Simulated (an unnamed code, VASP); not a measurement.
## InSe in two plane-wave programs

Wanted: the spread between two codes on one cell, functional and k mesh. The cell is taken from a series of runs on this material, whose earlier steps may have relaxed, scaled, displaced or heated it; both programs get it as it stands.

Program: the unnamed code. Level of theory: plane waves, with VASP 6.6.1 beside it; PBE and PBE, spin-orbit coupling. Results are calculated unless marked as measured.

### 1. Set-up

The cell holds 4 atoms: 2 In and 2 Se. Its edges and angles: a = 4.029 Å, b = 4.029 Å, c = 34.000 Å, α = 90.0°, β = 90.0°, γ = 120.0°. Vacuum lies along c.

Structure file:

```xyz
4
Lattice="4.0286 0.0000 0.0000 -2.0143 3.4888 0.0000 0.0000 0.0000 34.0000" Properties=species:S:1:pos:R:3
In    0.0000    2.3259   18.3974
In    0.0000    2.3259   15.6026
Se    2.0143    1.1629   19.6916
Se    2.0143    1.1629   14.3084
```

### 2. VASP: single point, PBE

A single point takes one fixed geometry, so differences don't come from the geometry; what else differs is listed under the comparison.

Lines of VASP's logs that name or quote its potential files are left out.

INCAR reads:

```
SYSTEM = InSe
PREC = Accurate
ENCUT = 400
EDIFF = 1E-06
NELM = 120
ISMEAR = -1
SIGMA = 0.02
LREAL = .FALSE.
ALGO = Normal
GGA = PE
NBANDS = 25
LORBIT = 11
LWAVE = .FALSE.
LCHARG = .FALSE.
ISIF = 2
LDIPOL = .TRUE.
IDIPOL = 3
DIPOL = 0.5 0.5 0.5
LVHAR = .TRUE.
LASPH = .TRUE.
GGA_COMPAT = .FALSE.
EFERMI = MIDGAP
NELMDL = -8
KPAR = 2
```

POSCAR reads:

```
InSe
1.0
    4.0285637739      0.0000000000      0.0000000000
   -2.0142818869      3.4888385689      0.0000000000
    0.0000000000      0.0000000000     34.0000000000
In Se
2 2
Direct
    0.3333333333      0.6666666667      0.5410991520
    0.3333333333      0.6666666667      0.4589008480
    0.6666666666      0.3333333334      0.5791659631
    0.6666666666      0.3333333334      0.4208340369
```

KPOINTS reads:

```
Automatic mesh
0
Gamma
6 6 1
0 0 0
```

PAW data sets: In_d and Se (PBE family, release 64).

Started as:

```console
$ mpirun -np 2 vasp_std
```

Numbers of over 12 decimals in the logs are rounded to 6 here.

The program printed:

```text
[banner, memory and clock lines left out]
running    2 mpi-ranks, on    1 nodes
 distrk:  each k-point on    1 cores,    2 groups
 distr:  one band on    1 cores,    1 groups

 POSCAR found type information on POSCAR InSe
 POSCAR found :  2 types and       4 ions
 LDA part: xc-table for (Slater+PW92), standard interpolation
 POSCAR, INCAR and KPOINTS ok, starting setup
 FFT: planning ... GRIDC
 FFT: planning ... GRID_SOFT
 FFT: planning ... GRID
 WAVECAR not read
 entering main loop
       N       E                     dE             d eps       ncg     rms          rms(c)
DAV:   1     0.275400719718E+03    0.27540E+03   -0.13454E+04   414   0.963E+02
DAV:   2     0.159214232202E+02   -0.25948E+03   -0.25567E+03   428   0.271E+02
DAV:   3    -0.136514465455E+02   -0.29573E+02   -0.29377E+02   444   0.113E+02
DAV:   4    -0.146348891838E+02   -0.98344E+00   -0.98196E+00   434   0.266E+01
DAV:   5    -0.146724317522E+02   -0.37543E-01   -0.37538E-01   524   0.447E+00
DAV:   6    -0.146732394933E+02   -0.80774E-03   -0.80774E-03   514   0.601E-01
DAV:   7    -0.146732601684E+02   -0.20675E-04   -0.20675E-04   532   0.776E-02
DAV:   8    -0.146732605239E+02   -0.35551E-06   -0.35557E-06   457   0.118E-02    0.634E+00
DAV:   9    -0.142126917286E+02    0.46057E+00   -0.10776E+00   449   0.161E+01    0.394E+00
DAV:  10    -0.142020774035E+02    0.10614E-01   -0.49665E-01   510   0.492E+00    0.867E-01
DAV:  11    -0.141963469081E+02    0.57305E-02   -0.50462E-02   529   0.261E+00    0.547E-01
DAV:  12    -0.141971965049E+02   -0.84960E-03   -0.75951E-03   400   0.448E-01    0.109E-01
DAV:  13    -0.141972134052E+02   -0.16900E-04   -0.41901E-04   555   0.194E-01    0.705E-02
DAV:  14    -0.141972726393E+02   -0.59234E-04   -0.25946E-04   401   0.940E-02    0.181E-02
[...]
DAV:  18    -0.141974812645E+02   -0.10710E-03   -0.11535E-05   325   0.106E-02    0.181E-03
DAV:  19    -0.141975059792E+02   -0.24715E-04   -0.11440E-06   352   0.519E-03    0.119E-03
DAV:  20    -0.141975238081E+02   -0.17829E-04   -0.44615E-07   294   0.315E-03    0.910E-04
DAV:  21    -0.141975351840E+02   -0.11376E-04   -0.26195E-07   311   0.334E-03    0.472E-04
DAV:  22    -0.141975412408E+02   -0.60568E-05   -0.11722E-07   294   0.169E-03    0.325E-04
DAV:  23    -0.141975433234E+02   -0.20826E-05   -0.82552E-08   296   0.972E-04    0.193E-04
DAV:  24    -0.141975447520E+02   -0.14286E-05   -0.26911E-08   260   0.838E-04    0.128E-04
DAV:  25    -0.141975456233E+02   -0.87133E-06   -0.15305E-08   238   0.477E-04
   1 F= -.14197546E+02 E0= -.14197546E+02  d E =-.140982E-18
```

From OUTCAR (step 2):

```text
ion  position               nearest neighbor table
   1  0.333  0.667  0.541-   3 2.66   3 2.66   3 2.66   2 2.79
   2  0.333  0.667  0.459-   4 2.66   4 2.66   4 2.66   1 2.79
   3  0.667  0.333  0.579-   1 2.66   1 2.66   1 2.66
   4  0.667  0.333  0.421-   2 2.66   2 2.66   2 2.66

  LATTYP: Found a hexagonal cell.
 ALAT       =     4.0285637739
 C/A-ratio  =     8.4397323484

 Subroutine GETGRP returns: Found 12 space group operations
 (whereof 12 operations were pure point group operations)

The static configuration has the point symmetry D_3h.

 Found      7 irreducible k-points:

   k-points           NKPTS =      7   k-points in BZ     NKDIM =      7   number of bands    NBANDS=     25

   dimension x,y,z NGX =    28 NGY =   28 NGZ =  224
   dimension x,y,z NGXF=    56 NGYF=   56 NGZF=  448

   ENCUT  =  400.0 eV  29.40 Ry    5.42 a.u.   6.57  6.57 55.45*2*pi/ulx,y,z

   NELECT =      38.0000    total number of electrons

 k-points in reciprocal lattice and weights: Automatic mesh
   0.00000000  0.00000000  0.00000000       0.028
   0.16666667 -0.00000000  0.00000000       0.167
   0.33333333 -0.00000000  0.00000000       0.167
   0.50000000 -0.00000000  0.00000000       0.083
   0.16666667  0.16666667  0.00000000       0.167
   0.33333333  0.16666667  0.00000000       0.333
   0.33333333  0.33333333  0.00000000       0.056

 dipolmoment           0.000000      0.000000     -0.000000 electrons x Angstroem

 average (electrostatic) potential at core
       1-104.1988       2-104.1988       3 -61.0615       4 -61.0615

 E-fermi :  -2.9025

 k-point     1 :       0.0000    0.0000    0.0000
  band No.  band energies     occupation
    ...
     15      -4.1627      2.00000
     16      -4.1627      2.00000
     17      -4.0890      2.00000
     18      -4.0890      2.00000
     19      -3.7788      2.00000
     20      -2.0965      0.00000
     21      -0.8794      0.00000
     22       1.3590      0.00000
     23       1.3590      0.00000
     24       1.8878      0.00000
    ...

 k-point     2 :       0.1667   -0.0000    0.0000
  band No.  band energies     occupation
    ...
     15      -5.3406      2.00000
     16      -5.1085      2.00000
     17      -4.4680      2.00000
     18      -4.3601      2.00000
     19      -3.7085      2.00000
     20      -1.1784      0.00000
     21      -0.2107      0.00000
     22       0.6950      0.00000
     23       1.5630      0.00000
     24       1.5945      0.00000
    ...

 k-point     3 :       0.3333   -0.0000    0.0000
  band No.  band energies     occupation
    ...
     15      -6.3203      2.00000
     16      -5.4012      2.00000
     17      -4.9796      2.00000
     18      -4.8217      2.00000
     19      -4.0466      2.00000
     20      -1.1984      0.00000
     21      -1.0759      0.00000
     22       0.8266      0.00000
     23       1.1112      0.00000
     24       1.6257      0.00000
    ...

  Total        0.9633598      0.9633598      0.5556212      0.0000000      0.0000000      0.0000000
  in kB        3.2299000      3.2299000      1.8628563      0.0000000      0.0000000      0.0000000
  external PRESSURE =       2.7742188 kB  Pullay stress =       0.0000000 kB

  energy-cutoff  :      400.00
  volume of cell :      477.87
      direct lattice vectors                 reciprocal lattice vectors
     4.028563774  0.000000000  0.000000000     0.248227422  0.143314169  0.000000000
    -2.014281887  3.488838569  0.000000000     0.000000000  0.286628338  0.000000000
     0.000000000  0.000000000 34.000000000     0.000000000  0.000000000  0.029411765

 POSITION                                       TOTAL-FORCE (eV/Angst)
 -----------------------------------------------------------------------------------
     -0.00000      2.32589     18.39737         0.000000     -0.000000      0.044071
     -0.00000      2.32589     15.60263        -0.000000      0.000000     -0.044071
      2.01428      1.16295     19.69164        -0.000000     -0.000000      0.088316
      2.01428      1.16295     14.30836        -0.000000      0.000000     -0.088316
 -----------------------------------------------------------------------------------
    total drift:                                0.000001     -0.000000     -0.000000

  FREE ENERGIE OF THE ION-ELECTRON SYSTEM (eV)
  ---------------------------------------------------
  free  energy   TOTEN  =       -14.1975456233 eV

  energy  without entropy=      -14.1975456233  energy(sigma->0) =      -14.19754562

 vacuum level on the upper side and lower side of the slab         2.279         2.279

 total charge
# of ion       s       p       d       tot
------------------------------------------
    1        0.858   0.656   9.882  11.395
    2        0.858   0.656   9.882  11.395
    3        1.471   2.333   0.021   3.825
    4        1.471   2.333   0.021   3.825
--------------------------------------------------
tot          4.657   5.978  19.806  30.441

[... 3 further parts left out ...]
```

### 3. The unnamed code: single point, PBE

The unnamed code runs on its default PAW (the set named soft_2) files.

The same cell, functional, mesh and smearing now go to the unnamed code, which takes its cutoff from its data sets.

input.yaml reads:

```yaml
crystal:
  lattice:
    - [4.0285637739, 0.0, 0.0]
    - [-2.0142818869, 3.4888385689, 0.0]
    - [0.0, 0.0, 34.0]
  atoms:
    - { symbol: In, position: [0.3333333333, 0.6666666667, 0.541099152] }
    - { symbol: In, position: [0.3333333333, 0.6666666667, 0.458900848] }
    - { symbol: Se, position: [0.6666666667, 0.3333333333, 0.5791659631] }
    - { symbol: Se, position: [0.6666666667, 0.3333333333, 0.4208340369] }
  periodic: [true, true, false]
kpoints:
  mp_grid: { grid: [6, 6, 1] }
  band_path:
    path:
      - [0, 0, 0]
      - [0.5, 0, 0]
      - [0.3333333333333, 0.3333333333333, 0]
      - [0, 0, 0]
    npoints: 10
hamiltonian:
  xc: pbe
scf:
  occupations: { method: fermi_dirac, width: 0.02 }
  n_extra_bands: 5
output:
  eigenvalues: true
  forces: true
  stress: true
  write_density: true
  write_potential: true
  elf: true
  volumetric_format: npy
```

Started as:

```console
$ dft run input.yaml --threads 4 --pin off --max-ram 17510MiB --backend cpu --events-out ev --progress --plain --runs-dir out
```

The program printed:

```text
scf.n_extra_bands = 5 over 29 filled bands (N_el = 58.0): the run solves 34 bands
Engine: dft, aarch64-unknown-linux-gnu
Pseudopotentials: kind: paw
Pseudopotential: In, paw, valence charge 13, recommended cutoff 420 eV (normal), In.paw
Pseudopotential: Se, paw, valence charge 16, recommended cutoff 420 eV (normal), Se.paw
Functional definition: PBE
  parameter kappa = 0.804
  parameter beta = 0.066725
  exchange = pbe_x(kappa = kappa, mu = beta*pi^2/3)
  correlation = pbe_c(beta = beta)
Crystal: 4 atoms, lattice volume = 477.870 Å³
Basis set: ecut = 420 eV, 9353 PW (Γ), exchange–correlation on 54×54×480 points (8 copies of the dense FFT grid, shifted against one another)
Bands: 34, of which v1, the nominal top of the filled ones, is band 29 counted from 1 (28 counted from 0)
Symmetry: 12 space group operations
Space group: P-6m2 (ITA 187), of the structure as read, at distance tolerance 7.8e-5 Å
k-points: 7 of 36 (time reversal used)
Non-local potential: In, projectors of the file, l = 0: 2, l = 1: 2, l = 2: 2, l = 3: 2
Non-local potential: Se, projectors of the file, l = 0: 2, l = 1: 2, l = 2: 3, l = 3: 1
PAW form: soft (Blöchl's): semilocal exchange-correlation on the pseudo side does not see the compensation charge
PAW one-centre angular grid: In, 590 points (default); XC on 64 Gauss nodes
PAW one-centre angular grid: Se, 590 points (default); XC on 64 Gauss nodes
Initial density: superposition of atomic densities (neutral atoms: chi_scale 0, normalization atom), corrected by the library's trained network
Initial wavefunctions: pseudopotential atomic-orbital guess
Functional: x = pbe(κ = 0.804, μ = 0.219515), c = pbe(β = 0.066725)
SCF iter   1: F=—  HF=-22135.921639 eV  |F-HF|=—  |Δ(HF+E_count)|=         —  Δρ=1.04e-3  dr2=1.21e-2  ethr=1.77e-3  ⟨swp⟩=14.6  Hψ=1431  notcnv=0
preconditioner: auto → Resta (q_TF=auto, 1.920 Å⁻¹)  ε∞=1.6  [insulator: Δε(μ)=1.625 eV  Ē_g=13.422 eV  σ=0.020 eV  W_gap=1.00  n_scr=62 (ndim 8)  ℏωp=10.5 eV  f_vac=0.738  D(μ)=0.00/eV (n_scr^D=0)  ε∞_Penn≈1.6  vacuum switching on, ρ_ref=1.3e-2 e/Å³]
SCF iter   2: F=—  HF=-22135.921335 eV  |F-HF|=—  |Δ(HF+E_count)|=   3.05e-4  Δρ=4.95e-4  dr2=6.04e-3  ethr=2.09e-5  ⟨swp⟩=4.0  Hψ=547  notcnv=0  defer=7
SCF iter   3: F=—  HF=-22135.920403 eV  |F-HF|=—  |Δ(HF+E_count)|=   9.32e-4  Δρ=2.59e-4  dr2=3.67e-4  ethr=1.04e-5  ⟨swp⟩=2.7  Hψ=316  notcnv=0  defer=7
SCF iter   4: F=—  HF=-22135.920596 eV  |F-HF|=—  |Δ(HF+E_count)|=   1.93e-4  Δρ=9.00e-5  dr2=3.97e-5  ethr=6.33e-7  ⟨swp⟩=3.0  Hψ=439  notcnv=0  defer=7
SCF iter   5: F=—  HF=-22135.920649 eV  |F-HF|=—  |Δ(HF+E_count)|=   5.34e-5  Δρ=2.60e-5  dr2=2.98e-6  ethr=6.85e-8  ⟨swp⟩=2.9  Hψ=455  notcnv=0  defer=7
SCF iter   6: F=—  HF=-22135.920655 eV  |F-HF|=—  |Δ(HF+E_count)|=   6.46e-6  Δρ=6.11e-6  dr2=1.72e-7  ethr=5.13e-9  ⟨swp⟩=3.4  Hψ=428  notcnv=0  defer=7
SCF iter   7: F=-22135.920656 eV  HF=-22135.920656 eV  |F-HF|=2.77e-8  |Δ(HF+E_count)|=   4.09e-7  Δρ=1.26e-6  dr2=8.54e-9  ethr=1.72e-10  ⟨swp⟩=20.4  Hψ=2289  notcnv=0
SCF 1 converged in 7 iterations: F = -22135.920656 eV  dr2 = 8.54e-9
  greatest PAW one-centre occupation: 1.000 electrons in one spin orbital (limit 2), on the Se atom at site 2 (counted from 0), in its partial waves of l = 2
NSCF: frozen V_eff on 31 k-points
SCF converged after 7 iterations
Free energy (F): -22135.920656 eV
Harris-Foulkes:  -22135.920656 eV  (|F-HF|=2.77e-8)
Internal energy: -22135.920656 eV  (E = F + TS)
E sigma→0 (E₀):  -22135.920656 eV
Fermi energy:    -5.159458 eV
--- Per-component energies (eV) ---
  E_band       = -1634.386917
  E_kinetic    = 721.825195
  E_local      = -135840.791074  (includes V_loc(G=0)·N_el)
  E_nonlocal   = -457.053753
  E_hartree    = 67252.406150
  E_xc         = -638.183244
  E_vxc        = -393.742917  (∫ρ·V_xc dr)
  E_paw        = -12132.839021  (= ΣΔE_a)
  E_vpaw       = -169.439482  (= ΣTr[D̂ρ^β])
  E_aug_tail   = -0.001149  (compensation charges beyond the density's cutoff)
  E_ewald      = 58958.716241
  E_smearing   = -0.000000  (= −TS)
  E_closure    = 0.000000  (closes the sum)
  Σ components = -22135.920656   (vs F -22135.920656, Δ=0.00e0)
--- Forces (eV/Å), atoms counted from 1 ---
  atom   1  In    -0.00000000     0.00000000     0.05842909
  atom   2  In    -0.00000000     0.00000000    -0.05842909
  atom   3  Se    -0.00000000     0.00000000     0.07354173
  atom   4  Se    -0.00000000     0.00000000    -0.07354173
  max |Σ_I F_I| component: 3.24e-17 eV/Å
--- 2D stress c σ (N/m, compression-positive) ---
        1.099060      -0.000000       0.000000
       -0.000000       1.099060       0.000000
        0.000000       0.000000       0.000000
  P = ½ c Tr σ = 1.0991 N/m
--- Band table (eV; the first three rows and the last of 7) ---
  k-point 0: bands = [... 25 lower, -6.4385, -6.3649, -6.3649, -6.0578, -4.3657, -3.1488, -0.9147, -0.9147, ... 1 higher]
  k-point 1: bands = [... 25 lower, -7.3830, -6.7435, -6.6357, -5.9892, -3.4513, -2.4830, -1.5790 (-1.5790°), -0.7129, ... 1 higher]
  k-point 2: bands = [... 25 lower, -7.6797, -7.2546, -7.0968, -6.3286, -3.4724, -3.3497, -1.4470, -1.1608, ... 1 higher]
  k-point 6: bands = [... 25 lower, -8.7163, -7.7041, -7.2464, -7.0570, -3.4133, -2.8806, -1.9422, -0.9334, ... 1 higher]
  ° read free of the cell's end (the report's vacuum.weakly_bound_levels)
```

Run time: 9.7 s. Hardware: 4 threads of Arm Neoverse V1, shared host; peak memory 0.88 GiB.

### 4. Comparison

Known differences besides the potentials themselves: the unnamed code cuts the interaction across the vacuum, VASP repeats the sheet with a dipole correction (LDIPOL); the data sets hold 58 valence electrons in the unnamed code (on its default PAW (the set named soft_2) files) and 38 in VASP; the cutoff is 420 eV in the unnamed code and 400 eV in VASP. Total energies have different zeros and are not compared.

The two programs side by side:

```
              quantity  unnamed  VASP  difference
gap on the k mesh (eV)   1.624  1.612      +0.012
```

Forces (eV/Å; atoms numbered as in POSCAR):

```
atom       unnamed x, y, z          VASP x, y, z
 In1   0.000, 0.000, 0.058   0.000, 0.000, 0.044
 In2  0.000, 0.000, -0.058  0.000, 0.000, -0.044
 Se3   0.000, 0.000, 0.074   0.000, 0.000, 0.088
 Se4  0.000, 0.000, -0.074  0.000, 0.000, -0.088
```

The forces differ by 8.4 meV/Å r.m.s., which is 20.9 % of the r.m.s. force of 0.040 eV/Å (both taken over all components). A gap on the mesh is an upper bound, since the band edges may lie between its points. Where the cell holds vacuum, a pressure given here is an average over it and none of the material.

(Continued in part 2 of 2.)

[Lines on the potential files, build, host, timing and source positions are cut from VASP's logs without a mark.]

[Logs are printed without paths, hosts, clocks, repeated set-up lines and the standing remarks that a program may print on its own settings, such as how far it seeks lower states.]

[Hosts, paths, dates, database ids (printed as entryN), source tags and the programs' standing remarks are cut or masked in the printed files.]

[VASP runs that did not converge can be left out without a line of their own.]
